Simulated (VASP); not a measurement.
These are LDA (Ceperley-Alder, Perdew-Zunger), VASP's LDA PAW potentials (set 64) (plane waves; VASP) values and carry that method's errors.

VASP ran on this input.

KPOINTS:
```
Automatic mesh
0
Gamma
6 6 6
0 0 0
```

POSCAR:
```
ZnSiP2
1
   -2.5804912360     2.5804912360     5.0448822599
    2.5804912360    -2.5804912360     5.0448822599
    2.5804912360     2.5804912360    -5.0448822599
Zn Si P
2 2 4
Direct
  0.0000000000   0.0000000000   1.0000000000
  0.7500000000   0.2500000000   0.5000000000
  0.5000000000   0.5000000000   1.0000000000
  0.2500000000   0.7500000000   0.5000000000
  0.8750000000   0.8637961623   0.4887961623
  0.1362038377   0.6250000000   0.0112038377
  0.3750000000   0.3862038377   0.5112038377
  0.6137961623   0.1250000000   0.9887961623
```

**INCAR**
```
# general
SYSTEM  = ZnSiP2
PREC    = Accurate
ENCUT   = 500
LREAL   = .FALSE.
LASPH   = .TRUE.   # aspherical one-centre terms

# electronic loop
EDIFF   = 1E-6   # SCF stop (eV)
NELM    = 100   # most electronic steps
ALGO    = Normal   # blocked Davidson
LMAXMIX = 4   # l cut-off of mixed one-centre charges

# smearing
ISMEAR  = 0   # Gaussian
SIGMA   = 0.05   # width (eV)

# ions
IBRION  = 2   # conjugate gradients
NSW     = 40
ISIF    = 3
EDIFFG  = -0.02
PSTRESS = 100

# output
LWAVE   = .FALSE.
LCHARG  = .FALSE.
```

POTCAR, in this order: Zn Si P (LDA.64 set). Program: vasp_std.

The resulting files:

### OUTCAR
```
 ion  position               nearest neighbor table
   1  0.000  0.000  0.000-   7 2.25   6 2.25   8 2.25   5 2.25
   2  0.750  0.250  0.500-   6 2.25   5 2.25   7 2.25   8 2.25
   3  0.500  0.500  0.000-   5 2.19   6 2.19   7 2.19   8 2.19
   4  0.250  0.750  0.500-   5 2.19   6 2.19   7 2.19   8 2.19
   5  0.875  0.864  0.489-   3 2.19   4 2.19   1 2.25   2 2.25
   6  0.136  0.625  0.011-   3 2.19   4 2.19   1 2.25   2 2.25
   7  0.375  0.386  0.511-   3 2.19   4 2.19   2 2.25   1 2.25
   8  0.614  0.125  0.989-   3 2.19   4 2.19   2 2.25   1 2.25
  LATTYP: Found a body centered tetragonal cell.
 ALAT       =     5.1609824720
 C/A-ratio  =     1.9550084842
 Subroutine PRICEL returns:
 Original cell was already a primitive cell.
 Subroutine GETGRP returns: Found  8 space group operations
The static configuration has the point symmetry S_4 .
 The point group associated with its full space group is D_2d.
The dynamic configuration has the point symmetry S_4 .
 Subroutine INISYM returns: Found  8 space group operations
 Subroutine IBZKPT returns following result:
 Found     30 irreducible k-points:

 Following reciprocal coordinates:
            Coordinates               Weight
  0.000000  0.000000  0.000000      1.000000
  0.166667  0.000000  0.000000      8.000000
  0.333333  0.000000 -0.000000      8.000000
  0.500000  0.000000 -0.000000      4.000000
  0.166667  0.166667 -0.000000      8.000000
  0.333333  0.166667  0.000000     16.000000
  0.500000  0.166667 -0.000000     16.000000
 -0.333333  0.166667 -0.000000     16.000000
 -0.166667  0.166667  0.000000      4.000000
  0.333333  0.333333 -0.000000      8.000000
  0.500000  0.333333 -0.000000     16.000000
 -0.333333  0.333333  0.000000      4.000000
  0.500000  0.500000 -0.000000      2.000000
  0.166667  0.166667  0.166667      8.000000
  0.333333  0.166667  0.166667      8.000000
 -0.166667  0.166667  0.166667      4.000000
  0.333333  0.333333  0.166667      4.000000
 -0.333333  0.333333  0.166667      8.000000
 -0.166667  0.333333  0.166667      8.000000
  0.500000  0.500000  0.166667      4.000000
 -0.333333  0.500000  0.166667     16.000000
 -0.166667  0.500000  0.166667      8.000000
 -0.333333 -0.333333  0.166667      8.000000
 -0.166667 -0.333333  0.166667      8.000000
 -0.166667 -0.166667  0.166667      2.000000
 -0.333333  0.333333  0.333333      4.000000
  0.500000  0.500000  0.333333      4.000000
 -0.333333  0.500000  0.333333      8.000000
 -0.333333 -0.333333  0.333333      2.000000
  0.500000  0.500000  0.500000      1.000000
   k-points           NKPTS =     30   k-points in BZ     NKDIM =     30   number of bands    NBANDS=     31
   number of dos      NEDOS =    301   number of ions     NIONS =      8
   total plane-waves  NPLWV = 110592
   dimension x,y,z NGX =    48 NGY =   48 NGZ =   48
   dimension x,y,z NGXF=    96 NGYF=   96 NGZF=   96
   ions per type =               2   2   4
   PREC   = accura    normal or accurate (medium, high low for compatibility)
   ISTART =      0    job   : 0-new  1-cont  2-samecut
   ICHARG =      2    charge: 1-file 2-atom 10-const
   ISPIN  =      1    spin polarized calculation?
   LNONCOLLINEAR =      F non collinear calculations
   LSORBIT =      F    spin-orbit coupling
   INIWAV =      1    electr: 0-lowe 1-rand  2-diag
   ENCUT  =  500.0 eV  36.75 Ry    6.06 a.u.  11.35 11.35 11.35*2*pi/ulx,y,z
   NELM   =    100;   NELMIN=  2; NELMDL= -5     # of ELM steps
   EDIFF  = 0.1E-05   stopping-criterion for ELM
   LREAL  =      F    real-space projection
   NLSPLINE    = F    spline interpolate recip. space projectors
   LMAXMIX     =    4 max onsite mixed and CHGCAR
   VOSKOWN=      0    Vosko Wilk Nusair interpolation
   EDIFFG = -.2E-01   stopping-criterion for IOM
...
```

**OSZICAR**
```
       N       E                     dE             d eps       ncg     rms          rms(c)
DAV:   1     0.333209257729E+03    0.33321E+03   -0.22916E+04  1860   0.174E+03
DAV:   2    -0.698978477864E+01   -0.34020E+03   -0.33087E+03  1958   0.375E+02
DAV:   3    -0.428295336823E+02   -0.35840E+02   -0.35280E+02  2232   0.121E+02
DAV:   4    -0.439452970533E+02   -0.11158E+01   -0.11127E+01  2210   0.217E+01
DAV:   5    -0.439725595230E+02   -0.27262E-01   -0.27255E-01  2384   0.340E+00    0.146E+01
DAV:   6    -0.422060247724E+02    0.17665E+01   -0.54766E+00  2517   0.691E+01    0.998E+00
DAV:   7    -0.420788884951E+02    0.12714E+00   -0.42051E+00  2148   0.156E+01    0.478E+00
DAV:   8    -0.420501034036E+02    0.28785E-01   -0.11469E-01  2419   0.216E+00    0.178E+00
DAV:   9    -0.420390858072E+02    0.11018E-01   -0.40544E-02  2417   0.293E+00    0.225E-01
DAV:  10    -0.420383904304E+02    0.69538E-03   -0.50076E-03  2912   0.999E-01    0.186E-01
DAV:  11    -0.420384080645E+02   -0.17634E-04   -0.76429E-04  2285   0.182E-01    0.668E-02
DAV:  12    -0.420383952019E+02    0.12863E-04   -0.70172E-05  2704   0.631E-02    0.344E-02
DAV:  13    -0.420383966209E+02   -0.14191E-05   -0.11292E-04  2930   0.948E-02    0.214E-02
DAV:  14    -0.420383906158E+02    0.60051E-05   -0.34107E-05  2624   0.741E-02    0.144E-02
DAV:  15    -0.420383906671E+02   -0.51262E-07   -0.25598E-06  1903   0.828E-03
   1 F= -.33651418E+02 E0= -.33651418E+02  d E =-.336514E+02
```

File OUTCAR:
```
------------------------ aborting loop because EDIFF is reached ----------------------------------------
  FORCE on cell =-STRESS in cart. coord.  units (eV):
  Direction    XX          YY          ZZ          XY          YZ          ZX
  --------------------------------------------------------------------------------------
  Total        8.4375355      8.4375355      8.4869214      0.0000000      0.0000000      0.0000000
  in kB      100.6028751    100.6028751    101.1917156      0.0000000      0.0000000      0.0000000
  external PRESSURE =       0.7991553 kB  Pullay stress =     100.0000000 kB
  volume of cell :      134.37
      direct lattice vectors                 reciprocal lattice vectors
    -2.580491236  2.580491236  5.044882260     0.000000000  0.193761557  0.099110341
     2.580491236 -2.580491236  5.044882260     0.193761557  0.000000000  0.099110341
     2.580491236  2.580491236 -5.044882260     0.193761557  0.193761557  0.000000000
 POSITION                                       TOTAL-FORCE (eV/Angst)
 -----------------------------------------------------------------------------------
      0.00000      0.00000      0.00000         0.000000     -0.000000     -0.000000
      0.00000      2.58049      2.52244         0.000000     -0.000000     -0.000000
      0.00000      0.00000      5.04488         0.000000     -0.000000      0.000000
      2.58049      0.00000      2.52244         0.000000     -0.000000      0.000000
      1.23242      1.29025      6.30610         0.002515     -0.000000     -0.000000
      1.29025     -1.23242      3.78366         0.000000     -0.002515      0.000000
      1.34807      1.29025      1.26122        -0.002515     -0.000000      0.000000
      1.29025      3.81291     -1.26122         0.000000      0.002515     -0.000000
 -----------------------------------------------------------------------------------
    total drift:                                0.000004      0.000004      0.000004
  FREE ENERGIE OF THE ION-ELECTRON SYSTEM (eV)
  ---------------------------------------------------
  free  energy   TOTEN  =       -42.0383906671 eV

  energy  without entropy=      -42.0383906671  energy(sigma->0) =      -42.03839067
  enthalpy is  TOTEN    =       -33.6514181345 eV   P V=        8.3869725326

 reached required accuracy - stopping structural energy minimisation
```
(Selected blocks of OUTCAR.)

The compound is ZnSiP2 in the chalcopyrite structure. It was relaxed first under an external pressure of 10 GPa.
